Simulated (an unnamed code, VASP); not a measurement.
# SrHfO3: VASP beside the unnamed code

Wanted: the spread between two codes on one cell, functional and k mesh. The structure shown is the end of the unnamed-code relaxation below.

Program: the unnamed code. Level of theory: plane waves, with VASP 6.6.1 beside it; PBEsol. Results are calculated unless marked as measured.

## Step 1: Set-up

Symmetry: Pm-3m, No. 221, cubic system. The conventional cell has a = 3.929 Å, b = 3.929 Å, c = 3.929 Å, α = 90.00°, β = 90.00°, γ = 90.00°. Nearest to Hf lie 6 O at 1.96 Å. Nearest to Sr lie 12 O at 2.78 Å. O has 2 Hf at 1.96 Å and 4 Sr at 2.78 Å nearest. Farther neighbours and most contacts between anions are not listed.

## Step 2: unnamed code: relaxation, PBEsol

The unnamed code runs on its PAW soft_1 files.

This run makes the geometry at which the two programs are then compared.

Input file input.yaml:

```yaml
crystal:
  lattice:
    - [4.1064358372, 0.0, 0.0]
    - [0.0, 4.1064358372, 0.0]
    - [0.0, 0.0, 4.1064358372]
  atoms:
    - { symbol: Hf, position: [0.5, 0.5, 0.5] }
    - { symbol: Sr, position: [0.0, 0.0, 0.0] }
    - { symbol: O, position: [0.5, 0.5, 0.0] }
    - { symbol: O, position: [0.5, 0.0, 0.5] }
    - { symbol: O, position: [0.0, 0.5, 0.5] }
kpoints:
  mp_grid: { grid: [7, 7, 7] }
scf:
  occupations: { method: fermi_dirac, width: 0.02 }
hamiltonian:
  xc: pbesol
  pseudopotentials: { kind: paw, paw: { folder: soft_1 }, xc_functional: pbe }
basis:
  ecutwfc: 600
output:
  forces: true
  stress: true
  write_density: true
  write_potential: true
  elf: true
  volumetric_format: npy
relax:
  f_tol: 0.005
  max_steps: 70
  cell: { stress_tol: 0.02, p_target: 30 }
```

Run with:

```console
dft run input.yaml --threads 4 --pin off --max-ram 10240MiB --backend cpu --events-out ev --progress --plain --runs-dir out
```

Numbers of over 12 decimals in the logs are rounded to 6 here.

The program printed:

```text
Engine: dft, aarch64-unknown-linux-gnu
Pseudopotentials: kind: paw
Pseudopotential: Hf, paw, valence charge 26, recommended cutoff 420 eV (normal), soft_1/Hf.paw
Pseudopotential: Sr, paw, valence charge 10, recommended cutoff 420 eV (normal), soft_1/Sr.paw
Pseudopotential: O, paw, valence charge 6, recommended cutoff 420 eV (normal), soft_1/O.paw
Functional definition: PBEsol
  exchange = pbesol_x
  correlation = pbesol_c
Crystal: 5 atoms, lattice volume = 69.246 Å³
Basis set: ecut = 600 eV, 2325 PW (Γ), exchange–correlation on 72×72×72 points (8 copies of the dense FFT grid, shifted against one another)
Bands: 33, of which v1, the nominal top of the filled ones, is band 27 counted from 1 (26 counted from 0)
Symmetry: 48 space group operations
Space group: Pm-3m (ITA 221), of the structure as read, at distance tolerance 4.1e-5 Å
k-points: 20 of 343
Non-local potential: Hf, projectors of the file, l = 0: 3, l = 1: 2, l = 2: 2, l = 3: 3
Non-local potential: Sr, projectors of the file, l = 0: 3, l = 1: 2, l = 2: 2
Non-local potential: O, projectors of the file, l = 0: 2, l = 1: 2, l = 2: 1
PAW form: soft (Blöchl's): semilocal exchange-correlation on the pseudo side does not see the compensation charge
PAW frozen core: Hf, regenerated for the run's functional, and the local potential with it (the file was generated under x = pbe(κ = 0.804, μ = 0.219515), c = pbe(β = 0.066725))
PAW frozen core: Sr, regenerated for the run's functional, and the local potential with it (the file was generated under x = pbe(κ = 0.804, μ = 0.219515), c = pbe(β = 0.066725))
PAW frozen core: O, regenerated for the run's functional, and the local potential with it (the file was generated under x = pbe(κ = 0.804, μ = 0.219515), c = pbe(β = 0.066725))
PAW one-centre angular grid: Hf, 590 points (default); XC on 64 Gauss nodes
PAW one-centre angular grid: Sr, 110 points (default); XC on 64 Gauss nodes
PAW one-centre angular grid: O, 110 points (default); XC on 64 Gauss nodes
Initial density: superposition of atomic densities (chi_scale 0.1, normalization cell, long waves kept (reshape's long-wave potential 0.00 eV rms))
Initial wavefunctions: pseudopotential atomic-orbital guess
Functional: x = pbesol(κ = 0.804, μ = 0.123457), c = pbesol(β = 0.046)
SCF iter   1: F=—  HF=-20784.028625 eV  |F-HF|=—  |Δ(HF+E_count)|=         —  Δρ=9.15e-2  dr2=4.73e0  ethr=3.10e-3  ⟨swp⟩=8.1  Hψ=3103  notcnv=0
preconditioner: auto → Resta (q_TF=auto, 2.618 Å⁻¹)  ε∞=4.7  [insulator: Δε(μ)=2.253 eV  Ē_g=15.406 eV  σ=0.020 eV  W_gap=1.00  n_scr=18 (ndim 8)  ℏωp=29.6 eV  f_vac=0.000  D(μ)=0.00/eV (n_scr^D=0)  ε∞_Penn≈4.7]
SCF iter   2: F=—  HF=-20782.975173 eV  |F-HF|=—  |Δ(HF+E_count)|=    1.05e0  Δρ=3.38e-2  dr2=6.90e-1  ethr=3.10e-3  ⟨swp⟩=3.0  Hψ=1511  notcnv=0  defer=34
SCF iter   3: F=—  HF=-20782.813533 eV  |F-HF|=—  |Δ(HF+E_count)|=   1.62e-1  Δρ=1.89e-2  dr2=2.16e-1  ethr=1.28e-3  ⟨swp⟩=2.0  Hψ=1033  notcnv=0  defer=34
SCF iter   4: F=—  HF=-20782.787937 eV  |F-HF|=—  |Δ(HF+E_count)|=   2.56e-2  Δρ=6.41e-3  dr2=1.45e-2  ethr=3.99e-4  ⟨swp⟩=2.8  Hψ=1290  notcnv=0  defer=34
SCF iter   5: F=—  HF=-20782.794012 eV  |F-HF|=—  |Δ(HF+E_count)|=   6.08e-3  Δρ=2.53e-3  dr2=3.68e-3  ethr=2.69e-5  ⟨swp⟩=2.0  Hψ=1118  notcnv=0  defer=34
SCF iter   6: F=—  HF=-20782.794581 eV  |F-HF|=—  |Δ(HF+E_count)|=   5.68e-4  Δρ=4.22e-4  dr2=1.26e-4  ethr=6.81e-6  ⟨swp⟩=2.0  Hψ=1252  notcnv=0  defer=34
SCF iter   7: F=—  HF=-20782.794768 eV  |F-HF|=—  |Δ(HF+E_count)|=   1.87e-4  Δρ=1.76e-4  dr2=2.13e-5  ethr=2.33e-7  ⟨swp⟩=2.0  Hψ=1166  notcnv=0  defer=34
SCF iter   8: F=—  HF=-20782.794772 eV  |F-HF|=—  |Δ(HF+E_count)|=   3.79e-6  Δρ=6.32e-5  dr2=3.17e-6  ethr=3.94e-8  ⟨swp⟩=2.0  Hψ=1140  notcnv=0  defer=34
SCF iter   9: F=—  HF=-20782.794772 eV  |F-HF|=—  |Δ(HF+E_count)|=   3.75e-7  Δρ=1.39e-5  dr2=1.79e-7  ethr=5.87e-9  ⟨swp⟩=2.4  Hψ=1109  notcnv=0  defer=34
SCF iter  10: F=-20782.794772 eV  HF=-20782.794772 eV  |F-HF|=2.95e-10  |Δ(HF+E_count)|=   5.53e-9  Δρ=1.95e-6  dr2=2.03e-9  ethr=1.85e-10  ⟨swp⟩=9.9  Hψ=4715  notcnv=0
SCF 1 converged in 10 iterations: F = -20782.794772 eV  dr2 = 2.03e-9
  greatest PAW one-centre occupation: 0.999 electrons in one spin orbital (limit 2), on the Hf atom at site 0 (counted from 0), in its partial waves of l = 0
relax step   1: F+E_penalty+E_count = -20782.79477201 eV  Δ(F+E_penalty+E_count) = +0.000e0 eV  max|allowed force component| = 1.152e-28 eV/Å  Δτ_max = 0.0000 Å  P = -0.013 GPa  Ω = 69.246 Å³  (10 SCF iters, dr2 threshold 1.00e-7 eV, accepted)
[...]
relax step   4: F+E_penalty+E_count = -20782.08194622 eV  Δ(F+E_penalty+E_count) = +3.661e-2 eV  max|allowed force component| = 1.058e-28 eV/Å  Δτ_max = 0.0000 Å  P = +29.974 GPa  Ω = 60.670 Å³  energy of the carried Pulay correction = +8.631e-4 eV  (4 SCF iters, dr2 threshold 5.00e-7 eV, accepted)
[...]
relax step   5: F+E_penalty+E_count = -20782.08091047 eV  Δ(F+E_penalty+E_count) = +1.036e-3 eV  max|allowed force component| = 3.439e-29 eV/Å  Δτ_max = 0.0000 Å  P = +30.003 GPa  Ω = 60.664 Å³  energy of the carried Pulay correction = +8.637e-4 eV  (5 SCF iters, dr2 threshold 1.73e-9 eV, accepted)
[...]
relax step   6: F+E_penalty+E_count = -20782.08010253 eV  Δ(F+E_penalty+E_count) = +8.079e-4 eV  max|allowed force component| = 1.541e-29 eV/Å  Δτ_max = 0.0000 Å  P = +30.001 GPa  Ω = 60.664 Å³  stress off target by 1.31e-3 GPa  SCF on the basis re-selected at this cell (its energy is not comparable with the rows above)  (7 SCF iters)
basis re-selected at this cell: Δ(F+E_penalty+E_count) = +8.079e-4 eV, ΔP = -0.002 GPa vs the last step (what re-selecting the basis moved, of the pressure what is left beyond the Pulay correction that the steps carried, after the strain that the cell walked since its last selection, with what the two solves' SCF thresholds leave and, on support functions, any second-order correction that the steps lacked; it is no measure of the basis error at this ecutwfc). The dense FFT grid was sized anew with the basis: this SCF ran on 32×32×32 points, the steps before it on 36×36×36, so part of this shift can come from that change (see relax.cell in the input reference). [rest of the remark cut]
SCF converged after 7 iterations
Free energy (F): -20782.080103 eV
Harris-Foulkes:  -20782.080103 eV  (|F-HF|=1.09e-11)
Internal energy: -20782.080103 eV  (E = F + TS)
E sigma→0 (E₀):  -20782.080103 eV
Fermi energy:    14.343491 eV
--- Per-component energies (eV) ---
  E_band       = -29.155755
  E_kinetic    = 1164.011827
  E_local      = -9128.005895  (includes V_loc(G=0)·N_el)
  E_nonlocal   = 469.120743
  E_hartree    = 4206.594789
  E_xc         = -657.380822
  E_vxc        = -691.315552  (∫ρ·V_xc dr)
  E_paw        = -10698.575483  (= ΣΔE_a)
  E_vpaw       = -256.157060  (= ΣTr[D̂ρ^β])
  E_aug_tail   = 0.000614  (compensation charges beyond the density's cutoff)
  E_ewald      = -6139.337143
  E_core_change = 1.491268  (= ΣΔE_core)
  E_smearing   = -0.000000  (= −TS)
  E_closure    = 0.000000  (closes the sum)
  Σ components = -20782.080103   (vs F -20782.080103, Δ=0.00e0)
--- Forces (eV/Å), atoms counted from 1 ---
  atom   1  Hf    -0.00000000     0.00000000    -0.00000000
  atom   2  Sr    -0.00000000    -0.00000000    -0.00000000
  atom   3  O     -0.00000000     0.00000000     0.00000000
  atom   4  O     -0.00000000     0.00000000     0.00000000
  atom   5  O     -0.00000000     0.00000000    -0.00000000
  max |Σ_I F_I| component: 2.81e-29 eV/Å
--- Stress (GPa, compression-positive) ---
       30.001308      -0.000000       0.000000
       -0.000000      30.001308      -0.000000
        0.000000      -0.000000      30.001308
  P = ⅓ Tr σ = 30.0013 GPa (300.013 kbar)
--- Band table (eV; the first three rows and the last of 20) ---
  k-point 0: bands = [... 23 lower, 11.1573, 12.4591, 12.4591, 12.4591, 16.2247, 16.2247, 16.2247, 17.4052, ... 2 higher]
  k-point 1: bands = [... 23 lower, 10.9733, 11.6577, 12.3966, 12.3966, 16.3337, 16.8314, 16.8314, 17.7303, ... 2 higher]
  k-point 2: bands = [... 23 lower, 10.4558, 10.6093, 12.3193, 12.3193, 16.6183, 18.1946, 18.1946, 18.5468, ... 2 higher]
  k-point 19: bands = [... 23 lower, 8.4445, 12.1614, 12.1614, 12.2446, 19.0774, 19.1931, 19.1931, 21.4193, ... 2 higher]
--- Relaxed structure (5 steps of the walk, 5 accepted, 1 SCFs on fresh bases) ---
  F+E_penalty+E_count = -20782.08010253 eV   max|allowed force component| = 1.541e-29 eV/Å   (the final SCF, on the basis selected at the relaxed cell)
  cell:  # Å, volume = 60.6640 Å³
    - [3.929256, 0, 0]
    - [0, 3.929256, 0]
    - [0, 0, 3.929256]
  atoms:
    - { symbol: Hf, position: [0.5, 0.5, 0.5] }
    - { symbol: Sr, position: [0, 0, 0] }
    - { symbol: O, position: [0.5, 0.5, 0] }
    - { symbol: O, position: [0.5, 0, 0.5] }
    - { symbol: O, position: [0, 0.5, 0.5] }
```

Together with a second run for the bands (not shown), it took 12 s on 4 threads of Arm Neoverse V1, shared host.

Reading the cycles: dr2 is the Hartree energy of the density residual (eV), the measure of convergence; HF is the Harris–Foulkes estimate of the energy, which meets the free energy F at convergence.

## Step 3: VASP: single point, PBEsol

The same cell, functional, mesh and smearing now go to VASP, with its own data sets.

Lines of VASP's logs that name or quote its potential files are left out.

Input file INCAR:

```
SYSTEM = SrHfO3
PREC = Accurate
ENCUT = 520
EDIFF = 1E-6
ISMEAR = -1
SIGMA = 0.02
LREAL = .False.
LASPH = .True.
NELM = 100
ALGO = Normal
ISIF = 2
LWAVE = .False.
LCHARG = .False.
GGA = PS
NBANDS = 27
```

Input file POSCAR:

```
SrHfO3
1.0
    3.9292557291      0.0000000000      0.0000000000
    0.0000000000      3.9292557291      0.0000000000
    0.0000000000      0.0000000000      3.9292557291
Hf Sr O
1 1 3
Direct
    0.5000000000      0.5000000000      0.5000000000
    0.0000000000      0.0000000000      0.0000000000
    0.5000000000      0.5000000000      0.0000000000
    0.5000000000      0.0000000000      0.5000000000
    0.0000000000      0.5000000000      0.5000000000
```

Input file KPOINTS:

```
regular mesh
0
Gamma
  7 7 7
  0 0 0
```

Potentials, in the order of the species: Hf_pv, Sr_sv and O (PBE family, release 64).

Run with:

```console
mpirun -np 1 vasp_std > vasp.out
```

The program printed:

```text
[banner, memory and clock lines left out]
POSCAR found type information on POSCAR HfSrO
 POSCAR found :  3 types and       5 ions
|                                                                             |
|                                                                             |
|     You enforced a specific xc type in the INCAR file but a different       |
|     [... a line on the potential file left out ...]
|     I HOPE YOU KNOW WHAT YOU ARE DOING!                                     |
|                                                                             |

 LDA part: xc-table for (Slater+PW92), standard interpolation
 POSCAR, INCAR and KPOINTS ok, starting setup
 FFT: planning ... GRIDC
 FFT: planning ... GRID_SOFT
 FFT: planning ... GRID
 WAVECAR not read
 entering main loop
N       E                     dE             d eps       ncg     rms          rms(c)
DAV:   1     0.207489782998E+03    0.20749E+03   -0.22120E+04  1080   0.143E+03
DAV:   2    -0.396606127609E+02   -0.24715E+03   -0.24011E+03  1313   0.331E+02
DAV:   3    -0.502290267435E+02   -0.10568E+02   -0.10522E+02  1372   0.632E+01
DAV:   4    -0.505249382633E+02   -0.29591E+00   -0.29558E+00  1701   0.832E+00
DAV:   5    -0.505274280541E+02   -0.24898E-02   -0.24897E-02  1332   0.757E-01    0.912E+01
DAV:   6    -0.446006735968E+02    0.59268E+01   -0.25682E+01  1208   0.300E+01    0.712E+01
DAV:   7    -0.444881779353E+02    0.11250E+00   -0.13665E+00  1347   0.764E+00    0.293E+01
DAV:   8    -0.444715598173E+02    0.16618E-01   -0.81286E-02  1728   0.215E+00    0.355E+00
DAV:   9    -0.444687732122E+02    0.27866E-02   -0.22627E-02  1272   0.953E-01    0.215E+00
DAV:  10    -0.444684319185E+02    0.34129E-03   -0.27604E-03  1535   0.357E-01    0.222E-01
DAV:  11    -0.444684507959E+02   -0.18877E-04   -0.20296E-04  1404   0.941E-02    0.228E-01
DAV:  12    -0.444684502894E+02    0.50651E-06   -0.63202E-05  1521   0.533E-02    0.217E-02
DAV:  13    -0.444684510317E+02   -0.74224E-06   -0.68247E-06  1479   0.141E-02
   1 F= -.44468451E+02 E0= -.44468451E+02  d E =-.677154E-11
```

(Part 1 of 2 ends here.)

[Lines on the potential files, build, host, timing and source positions are cut from VASP's logs without a mark.]

[Logs are printed without paths, hosts, clocks, repeated set-up lines and the standing remarks that a program may print on its own settings, such as how far it seeks lower states.]

[Hosts, paths, dates, database ids (printed as entryN), source tags and the programs' standing remarks are cut or masked in the printed files.]

[VASP runs that did not converge can be left out without a line of their own.]
